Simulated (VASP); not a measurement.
Computed with PBE GGA with D3 dispersion (zero damping), VASP's PBE PAW potentials (set 64) (plane waves; VASP 6.6.1).

VASP ran on this input.

KPOINTS:
```
Regular mesh
0
G
 4 4 6
```

POSCAR:
```
ZnF2
1
    4.7576136293     0.0000000000     0.0000000000
    0.0000000000     4.7576136293     0.0000000000
    0.0000000000     0.0000000000     3.1832393321
Zn F
2 4
Direct
  0.0000000000   0.0000000000   0.0000000000
  0.5000000000   0.5000000000   0.5000000000
  0.3027720073   0.3027720073   0.0000000000
  0.8027720073   0.1972279927   0.5000000000
  0.1972279927   0.8027720073   0.5000000000
  0.6972279927   0.6972279927   0.0000000000
```

**INCAR**
```
! general
SYSTEM  = ZnF2
PREC    = Accurate
ENCUT   = 520   ! plane-wave cut-off (eV)
LREAL   = F   ! projection in real space or not
LASPH   = T   ! aspherical one-centre terms

! electronic loop
EDIFF   = 1E-6   ! SCF stop (eV)
NELM    = 100
ALGO    = Normal   ! blocked Davidson
LMAXMIX = 4

! smearing
ISMEAR  = 0
SIGMA   = 0.05   ! width (eV)

! functional
GGA     = PE
IVDW    = 11   ! D3, zero damping

! ions
IBRION  = 2
NSW     = 60   ! most ionic steps
ISIF    = 3
EDIFFG  = -0.02   ! ionic stop

! output
LWAVE   = F
LCHARG  = F
```

POTCAR, in this order: Zn F (PBE.64 set). Program: vasp_std.

What VASP printed:

### OSZICAR
```
       N       E                     dE             d eps       ncg     rms          rms(c)
DAV:   1     0.616381497837E+03    0.61638E+03   -0.27812E+04  1496   0.227E+03
DAV:   2     0.432296608526E+02   -0.57315E+03   -0.54821E+03  1695   0.545E+02
DAV:   3    -0.246040248972E+02   -0.67834E+02   -0.67470E+02  1740   0.197E+02
DAV:   4    -0.260648875276E+02   -0.14609E+01   -0.14599E+01  1677   0.317E+01
DAV:   5    -0.260783464135E+02   -0.13459E-01   -0.13458E-01  1733   0.293E+00    0.140E+01
DAV:   6    -0.231473161266E+02    0.29310E+01   -0.89215E+00  2368   0.483E+01    0.840E+00
DAV:   7    -0.232713928875E+02   -0.12408E+00   -0.23372E+00  1502   0.109E+01    0.530E+00
DAV:   8    -0.233014066987E+02   -0.30014E-01   -0.78048E-01  2345   0.186E+01    0.201E+00
DAV:   9    -0.232291960274E+02    0.72211E-01   -0.27231E-01  2563   0.161E+01    0.210E-01
DAV:  10    -0.232348480546E+02   -0.56520E-02   -0.61064E-02  2030   0.254E+00    0.259E-01
DAV:  11    -0.232341483465E+02    0.69971E-03   -0.47149E-03  2200   0.144E+00    0.895E-02
DAV:  12    -0.232342770202E+02   -0.12867E-03   -0.16201E-03  1544   0.298E-01    0.351E-02
DAV:  13    -0.232342529099E+02    0.24110E-04   -0.71476E-05  2114   0.146E-01    0.882E-03
DAV:  14    -0.232342529236E+02   -0.13691E-07   -0.12213E-05  1811   0.120E-01    0.685E-03
DAV:  15    -0.232342525731E+02    0.35053E-06   -0.80573E-06  1659   0.481E-02
   1 F= -.24028662E+02 E0= -.24028662E+02  d E =-.240287E+02
       N       E                     dE             d eps       ncg     rms          rms(c)
DAV:   1    -0.232350525035E+02   -0.79958E-03   -0.12097E-01  1502   0.276E+00    0.187E-01
DAV:   2    -0.232350028669E+02    0.49637E-04   -0.44074E-03  1712   0.550E-01    0.961E-02
DAV:   3    -0.232348937456E+02    0.10912E-03   -0.63573E-05  1874   0.203E-01    0.460E-02
DAV:   4    -0.232348667427E+02    0.27003E-04   -0.50397E-05  2197   0.771E-02    0.573E-03
DAV:   5    -0.232348670592E+02   -0.31649E-06   -0.62918E-06  1534   0.339E-02
   2 F= -.24029045E+02 E0= -.24029045E+02  d E =-.382623E-03
       N       E                     dE             d eps       ncg     rms          rms(c)
DAV:   1    -0.232363745281E+02   -0.15078E-02   -0.49354E-01  1488   0.557E+00    0.376E-01
DAV:   2    -0.232361888957E+02    0.18563E-03   -0.17788E-02  1691   0.112E+00    0.194E-01
DAV:   3    -0.232357423449E+02    0.44655E-03   -0.25946E-04  1904   0.393E-01    0.913E-02
DAV:   4    -0.232356363952E+02    0.10595E-03   -0.19719E-04  2177   0.153E-01    0.112E-02
DAV:   5    -0.232356380692E+02   -0.16739E-05   -0.24942E-05  1664   0.655E-02    0.621E-03
DAV:   6    -0.232356382422E+02   -0.17303E-06   -0.15176E-06   850   0.231E-02
   3 F= -.24029351E+02 E0= -.24029351E+02  d E =-.689106E-03
```

**OUTCAR**
```
------------------------ aborting loop because EDIFF is reached ----------------------------------------
 Edisp (eV)   -0.79371
  FORCE on cell =-STRESS in cart. coord.  units (eV):
  Direction    XX          YY          ZZ          XY          YZ          ZX
  --------------------------------------------------------------------------------------
  Total      -0.09139    -0.09139    -0.06863     0.00000     0.00000     0.00000
  in kB      -2.02861    -2.02861    -1.52348     0.00000     0.00000     0.00000
  external pressure =       -1.86 kB  Pullay stress =        0.00 kB
  volume of cell :       72.18
      direct lattice vectors                 reciprocal lattice vectors
     4.753899608  0.000000000  0.000000000     0.210353622  0.000000000  0.000000000
     0.000000000  4.753899608  0.000000000     0.000000000  0.210353622  0.000000000
     0.000000000  0.000000000  3.193748943     0.000000000  0.000000000  0.313111650
 POSITION                                       TOTAL-FORCE (eV/Angst)
 -----------------------------------------------------------------------------------
      0.00000      0.00000      0.00000         0.000000      0.000000      0.000000
      2.37695      2.37695      1.59687         0.000000      0.000000      0.000000
      1.44341      1.44341      0.00000         0.001060      0.001060     -0.000000
      3.82036      0.93354      1.59687         0.001060     -0.001060      0.000000
      0.93354      3.82036      1.59687        -0.001060      0.001060      0.000000
      3.31049      3.31049      0.00000        -0.001060     -0.001060      0.000000
 -----------------------------------------------------------------------------------
    total drift:                                0.000000      0.000000     -0.000000
  FREE ENERGIE OF THE ION-ELECTRON SYSTEM (eV)
  ---------------------------------------------------
  free  energy   TOTEN  =       -24.0293512305 eV

  energy  without entropy=      -24.0293512305  energy(sigma->0) =      -24.02935123

 reached required accuracy - stopping structural energy minimisation
```
(Selected blocks of OUTCAR.)

### CONTCAR
```
ZnF2
   1.00000000000000
     4.7538996078093980    0.0000000000000000    0.0000000000000000
     0.0000000000000000    4.7538996078093980    0.0000000000000000
     0.0000000000000000    0.0000000000000000    3.1937489425169456
  Zn              F
     2     4
Direct
     0.0000000000000000    0.0000000000000000    0.0000000000000000
     0.5000000000000000    0.5000000000000000    0.5000000000000000
     0.3036263905351303    0.3036263905351303    0.0000000000000000
     0.8036263905351302    0.1963736094648697    0.5000000000000000
     0.1963736094648697    0.8036263905351302    0.5000000000000000
     0.6963736094648698    0.6963736094648698    0.0000000000000000
```

File OUTCAR:
```
 val. band max:       -1.5391901662   @ k =   0.0000   0.0000   0.0000

 cond. band min:       1.8850256171   @ k =   0.0000   0.0000   0.0000


 Fermi energy:        -1.2938569175

 k-point     1 :       0.0000    0.0000    0.0000
  band No.  band energies     occupation
      1     -23.0741      2.00000
      2     -22.3657      2.00000
      3     -22.3657      2.00000
      4     -22.3376      2.00000
      5      -7.3956      2.00000
      6      -6.6078      2.00000
      7      -5.8879      2.00000
      8      -5.8879      2.00000
      9      -5.7702      2.00000
     10      -4.6087      2.00000
     11      -4.6087      2.00000
     12      -4.5447      2.00000
     13      -4.5355      2.00000
     14      -4.4782      2.00000
     15      -4.4368      2.00000
     16      -4.4368      2.00000
     17      -4.3768      2.00000
     18      -4.0025      2.00000
     19      -3.3831      2.00000
     20      -3.0709      2.00000
     21      -2.8596      2.00000
     22      -2.8596      2.00000
     23      -2.5266      2.00000
     24      -1.8542      2.00000
     25      -1.8542      2.00000
     26      -1.5392      2.00000
     27       1.8850      0.00000
     28       7.5296      0.00000
     29       8.0730      0.00000
     30       8.0730      0.00000
     31      11.9115      0.00000

 k-point     2 :       0.2500    0.0000    0.0000
  band No.  band energies     occupation
      1     -22.9880      2.00000
      2     -22.5218      2.00000
      3     -22.3482      2.00000
      4     -22.2940      2.00000
      5      -7.1145      2.00000
      6      -6.5112      2.00000
      7      -5.8751      2.00000
      8      -5.8671      2.00000
      9      -5.6127      2.00000
     10      -5.1861      2.00000
     11      -5.1842      2.00000
     12      -4.7620      2.00000
     13      -4.6349      2.00000
     14      -4.5655      2.00000
     15      -4.2511      2.00000
     16      -4.1900      2.00000
     17      -4.0421      2.00000
...
```

The compound is ZnF2 in the rutile structure. This run relaxes it. Symmetry was kept, so distortions that lower it aren't found. The start is the result of an earlier pass.
